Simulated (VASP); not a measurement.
# InHBr₂O: constrained RPA: how the levels kept from screening move one pair's Coulomb integrals

InHBr₂O, molecule in box, 5 atoms in the cell. PBE, constrained RPA for the effective Coulomb interaction; PAW potentials O_GW, In_d_GW, Br_GW, H_GW (PBE set).

Room added around the molecule (Å): 8; Target states: HOMO and LUMO; Empty bands asked for: 416; Cutoff of the response function (eV): 80.

## Input

INCAR.step1:
```
  ALGO = Normal
  EDIFF = 1E-7
  ENCUT = 420
  GGA = PE
  ISMEAR = -1
  LASPH = True
  LCHARG = False
  LWAVE = True
  NELM = 150
  PREC = Accurate
  SIGMA = 0.02
```

INCAR.step2, as INCAR.step1 but for:
```
- NELM = 150
+ LOPTICS = True
+ NBANDS = 433
+ NELM = 40
+ NELMIN = 12
```

INCAR.step3:
```
  ALGO = CRPA
  ENCUT = 420
  ENCUTGW = 80
  GGA = PE
  ISMEAR = -1
  LASPH = True
  LCHARG = False
  LOCALIZED_BASIS = BLOCH
  LWAVE = False
  NBANDS = 436
  NTARGET_STATES = 17 18
  PREC = Accurate
  PRECFOCK = Fast
  SIGMA = 0.02
```

INCAR.step4, as INCAR.step3 but for:
```
+ NCRPA_BANDS = 17 18
```

INCAR.step5 to INCAR.step6 change the same tag again: NCRPA_BANDS = 16 17 18 19, 15 16 17 18 19 20.

KPOINTS:
```
k-points
0
Gamma
  1 1 1
```

POSCAR:
```
InHBr2O
1.0
   11.5600000000      0.0000000000      0.0000000000
    0.0000000000     11.5700000000      0.0000000000
    0.0000000000      0.0000000000     10.3400000000
O In Br H
1 1 2 1
Direct
    0.4831877200      0.6215341400      0.5126015600
    0.4934126300      0.4522774400      0.5045551300
    0.6538624600      0.3541962000      0.6133559000
    0.3461375400      0.3456309400      0.3866441000
    0.5458261200      0.6543690600      0.5615667300
```

Commands (each step's output is kept before the next begins):
```
cat potpaw_PBE.64/O_GW/POTCAR potpaw_PBE.64/In_d_GW/POTCAR potpaw_PBE.64/Br_GW/POTCAR potpaw_PBE.64/H_GW/POTCAR > POTCAR
cp INCAR.step1 INCAR
mpirun -np 4 vasp_std > vasp.out
cp INCAR.step2 INCAR
mpirun -np 4 vasp_std > vasp.out
cp INCAR.step3 INCAR
mpirun -np 4 vasp_std > vasp.out
rm WFULL*.tmp
cp INCAR.step4 INCAR
mpirun -np 4 vasp_std > vasp.out
rm WFULL*.tmp
cp INCAR.step5 INCAR
mpirun -np 4 vasp_std > vasp.out
rm WFULL*.tmp
cp INCAR.step6 INCAR
mpirun -np 4 vasp_std > vasp.out
```

## Result

- Smallest screened Coulomb mean in the table (eV): 5.62
- Largest (eV): 5.66

The same integrals with different levels kept from screening:

| Transitions left out of the screening | Number of target states | Screened Coulomb mean (eV) | Screened exchange between states (eV) | Bare exchange between states (eV) |
|---|---|---|---|---|
| nothing | 2 | 5.62 | 0.13 | 0.22 |
| HOMO and LUMO (bands 17 to 18) | 2 | 5.62 | 0.15 | 0.22 |
| HOMO-1 to LUMO+1 (bands 16 to 19) | 2 | 5.63 | 0.15 | 0.22 |
| HOMO-2 to LUMO+2 (bands 15 to 20) | 2 | 5.66 | 0.15 | 0.22 |

Target levels:

| Band | Energy (eV) | Occupation |
|---|---|---|
| 17 | -6.83 | 1.00 |
| 18 | -2.98 | 0.00 |

Limits: another level lies only 0.06 eV from the targets, so small changes of the settings can swap it in.

VASP 6.6.1 took 716 s on 4 cores (Intel Xeon Platinum 8259CL @ 2.50GHz (Skylake/Cascade Lake)), a shared host.
